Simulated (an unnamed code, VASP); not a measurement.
# H2S in two plane-wave programs, part 2 of 2

Aim: how closely do two programs agree when they are given the same cell, functional and k mesh? The structure shown is the end of the VASP relaxation below.

VASP 6.6.1 and the unnamed code.

So far: The starting structure; VASP: relaxation, PBE with D3(BJ); the unnamed code: single point, PBE with D3(BJ); Differences; Other set-ups.

## Step 6: VASP: single point, r2SCAN with rVV10

Level of this step: r2SCAN with rVV10; plane waves and PAW (S, H) (VASP).

A single point gives forces, pressure and levels at one fixed geometry, so differences don't come from the geometry; what else differs is listed under the comparison.

INCAR reads:

```
SYSTEM = H2S
PREC = Normal
ENCUT = 400
EDIFF = 1E-05
NELM = 120
ISMEAR = 0
SIGMA = 0.01
LREAL = .FALSE.
ALGO = Normal
METAGGA = R2SCAN
LUSE_VDW = .TRUE.
IVDW_NL = 2
BPARAM = 11.95
CPARAM = 0.0093
LASPH = .TRUE.
NBANDS = 10
LORBIT = 11
LWAVE = .FALSE.
LCHARG = .FALSE.
NCORE = 6
ISYM = 0
```

POSCAR reads:

```
H2S
1.0
   10.0000000000      0.0000000000      0.0000000000
    0.0000000000     12.5000000000      0.0000000000
    0.0000000000      0.0000000000     12.0000000000
S H
1 2
Direct
    0.4999999991      0.5000000078      0.5394851049
    0.5000000007      0.5774161752      0.4611074496
    0.5000000003      0.4225838170      0.4611074455
```

KPOINTS reads:

```
Automatic mesh
0
Gamma
1 1 1
0 0 0
```

Potentials, in the order of the species: S and H (PBE family, release 64).

Run with:

```bash
$ mpirun -np 6 vasp_gam
```

Numbers of over 12 decimals in the logs are rounded to 6 here.

Log:

```text
[banner, memory and clock lines left out]
running    6 mpi-ranks, on    1 nodes
[...]
|                                                                             |
|           W    W    AA    RRRRR   N    N  II  N    N   GGGG   !!!           |
|           W    W   A  A   R    R  NN   N  II  NN   N  G    G  !!!           |
|           W    W  A    A  R    R  N N  N  II  N N  N  G       !!!           |
|           W WW W  AAAAAA  RRRRR   N  N N  II  N  N N  G  GGG   !            |
|           WW  WW  A    A  R   R   N   NN  II  N   NN  G    G                |
|           W    W  A    A  R    R  N    N  II  N    N   GGGG   !!!           |
|                                                                             |
|     For optimal performance we recommend to set                             |
|       NCORE = 2 up to number-of-cores-per-socket                            |
|     NCORE specifies how many cores store one orbital (NPAR=cpu/NCORE).      |
|     This setting can greatly improve the performance of VASP for DFT.       |
[...]
DAV:  14    -0.148645696219E+02   -0.14356E-02   -0.11446E-03    20   0.296E-01    0.201E-02
Total rVV10 correction in eV:      0.3532416     8.4685601
DAV:  15    -0.148649207912E+02   -0.35117E-03   -0.15214E-04    20   0.107E-01    0.781E-03
Total rVV10 correction in eV:      0.3532257     8.4672262
DAV:  16    -0.148652004109E+02   -0.27962E-03   -0.60387E-05    20   0.777E-02    0.816E-03
Total rVV10 correction in eV:      0.3532203     8.4664916
DAV:  17    -0.148653333179E+02   -0.13291E-03   -0.29799E-05    20   0.489E-02    0.100E-02
Total rVV10 correction in eV:      0.3532052     8.4657049
DAV:  18    -0.148654587451E+02   -0.12543E-03   -0.13059E-05    28   0.374E-02    0.229E-03
Total rVV10 correction in eV:      0.3532021     8.4655826
DAV:  19    -0.148654693122E+02   -0.10567E-04   -0.87505E-07    40   0.111E-02    0.146E-03
Total rVV10 correction in eV:      0.3531972     8.4654222
DAV:  20    -0.148654971158E+02   -0.27804E-04   -0.13486E-06    20   0.146E-02    0.627E-04
Total rVV10 correction in eV:      0.3531949     8.4653276
DAV:  21    -0.148655037530E+02   -0.66371E-05   -0.81251E-07    20   0.112E-02
Total rVV10 correction in eV:      0.3531941     8.4652755
Total rVV10 correction in eV:      0.3531948     8.4652986
   1 F= -.14865504E+02 E0= -.14865504E+02  d E =-.832100E-15
```

Parts of OUTCAR (step 6):

```text
  Total       -0.1122937     -0.4274076     -0.4527025      0.0000088      0.0002509     -0.0002042
  in kB       -0.1199429     -0.4565219     -0.4835398      0.0000094      0.0002680     -0.0002181
  external PRESSURE =      -0.3533349 kB  Pullay stress =       0.0000000 kB

 POSITION                                       TOTAL-FORCE (eV/Angst)
 -----------------------------------------------------------------------------------
      5.00000      6.25000      6.47382         0.000243     -0.000031     -0.351810
      5.00000      7.21770      5.53329        -0.000110     -0.162368      0.175890
      5.00000      5.28230      5.53329        -0.000133      0.162399      0.175921
 -----------------------------------------------------------------------------------
    total drift:                               -0.000698      0.000304     -0.004192

  FREE ENERGIE OF THE ION-ELECTRON SYSTEM (eV)
  ---------------------------------------------------
  free  energy   TOTEN  =       -14.8655037530 eV

  energy  without entropy=      -14.8655037530  energy(sigma->0) =      -14.86550375

[... 2 parts as in an earlier step ...]

[... 1 further part left out ...]
[key lines of the parts left out:]
E-fermi :  -6.2986
```

The run ends at a pressure of -0.04 GPa, with forces up to 0.35 eV/Å.

## Step 7: unnamed code: single point, r2SCAN with rVV10

The same cell, functional, mesh and smearing now go to the unnamed code, which takes its cutoff from its data sets.

input.yaml reads:

```yaml
crystal:
  lattice:
    - [10.0, 0.0, 0.0]
    - [0.0, 12.5, 0.0]
    - [0.0, 0.0, 12.0]
  atoms:
    - { symbol: S, position: [0.4999999991, 0.5000000078, 0.5394851049] }
    - { symbol: H, position: [0.5000000007, 0.5774161752, 0.4611074496] }
    - { symbol: H, position: [0.5000000003, 0.422583817, 0.4611074455] }
hamiltonian:
  xc: r2scan
  pseudopotentials: { kind: paw }
  dispersion: rvv10
kpoints:
  mp_grid: { grid: [1, 1, 1] }
scf:
  occupations: { method: gaussian, width: 0.01 }
  n_extra_bands: 4
output:
  forces: true
  eigenvalues: true
```

Run with:

```bash
$ dft run input.yaml --threads 4 --pin off --max-ram 9216MiB --backend cpu --events-out ev --progress --plain --runs-dir out
```

Log:

```text
[...]
Crystal: 3 atoms, lattice volume = 1500.000 Å³
Basis set: ecut = 500 eV, 38131 PW (Γ), exchange–correlation on 360×432×400 points (64 copies of the dense FFT grid, shifted against one another)
Bands: 8, of which v1, the nominal top of the filled ones, is band 4 counted from 1 (3 counted from 0)
Symmetry: 4 space group operations
[...]
k-points: 1
[...]
SCF converged after 7 iterations
Free energy (F): -937.207100 eV
[...]
Internal energy: -937.207100 eV  (E = F + TS)
E sigma→0 (E₀):  -937.207100 eV
Fermi energy:    -3.258129 eV
[...]
--- Forces (eV/Å), atoms counted from 1 ---
  atom   1  S      0.00000000     0.00000000    -0.32347901
  atom   2  H     -0.00000000    -0.15557174     0.16175036
  atom   3  H     -0.00000000     0.15557174     0.16175036
  max |Σ_I F_I| component: 2.17e-5 eV/Å
--- Band table (eV) ---
[...]
```

Run time: 41 s. Hardware: 4 threads of Arm Neoverse V1, shared host; peak memory 5 GiB; 2.7 min of CPU time.

## Step 8: Side by side

What differs besides the data sets and the points named for the pairs above, as far as they apply: VASP keeps PBE cores, the unnamed code makes them for the functional; the cutoff is 500 eV in the unnamed code and 400 eV in VASP (PREC = Normal). Total energies have different zeros and are not compared.

The two programs side by side:

| quantity | unnamed code | VASP | difference |
| --- | --- | --- | --- |
| gap on the k mesh (eV) | 6.133 | 6.131 | +0.002 |

Forces (eV/Å; atoms numbered as in POSCAR):

| atom | unnamed code x, y, z | VASP x, y, z |
| --- | --- | --- |
| S1 | 0.000, 0.000, -0.323 | 0.000, 0.000, -0.352 |
| H2 | 0.000, -0.156, 0.162 | 0.000, -0.162, 0.176 |
| H3 | 0.000, 0.156, 0.162 | 0.000, 0.162, 0.176 |

The forces differ by 12 meV/Å r.m.s., which is 7.4 % of the r.m.s. force of 0.16 eV/Å (both taken over all components).

## Step 9: What the set-up changes

Further runs change the set-up of one program: the unnamed code's method, potentials or start, or VASP's data sets, cutoff or form of LDA. The table gives the unnamed code less VASP for each quantity, since a change that brings one quantity closer may part another.

| run | r.m.s. force difference (meV/Å) | gap on the k mesh (eV) |
| --- | --- | --- |
| as above | 12 | 0.0020 |
| cores kept as stored | 7.1 | 0.0015 |
| norm-conserving potentials (cutoff 980 eV) | 5.0 | 6.2e-4 |

Wall times of the further runs, in the table's order: the unnamed code 45 s and the unnamed code 2.4 min, on 4 threads of Arm Neoverse V1, shared host.

## Step 10: What came out

| Item | Value |
| --- | --- |
| r.m.s. force difference (single point, PBE with D3(BJ)) | 37 meV/Å |
| r.m.s. force difference (single point, r2SCAN with rVV10) | 12 meV/Å |

The r.m.s. force difference is 37 meV/Å (single point, PBE with D3(BJ)), beyond the 12 meV/Å picked in this series as the mark of a large difference. Single point, PBE with D3(BJ), norm-conserving potentials (cutoff 980 eV): r.m.s. force difference goes from 37 to 21 meV/Å. Single point, r2SCAN with rVV10, cores kept as stored: r.m.s. force difference goes from 12 to 7.1 meV/Å. Single point, r2SCAN with rVV10, norm-conserving potentials (cutoff 980 eV): r.m.s. force difference goes from 12 to 5.0 meV/Å; the difference in gap on the k mesh goes from 0.0020 to 6.2e-4 eV. 1 further run of this series is not shown here. How closely two codes agree says nothing of how well the functional describes the real material.

[Lines on the potential files, build, host, timing and source positions are cut from VASP's logs without a mark.]

[Logs are printed without paths, hosts, clocks, repeated set-up lines and the standing remarks that a program may print on its own settings, such as how far it seeks lower states.]

[Hosts, paths, dates, database ids (printed as entryN), source tags and the programs' standing remarks are cut or masked in the printed files.]
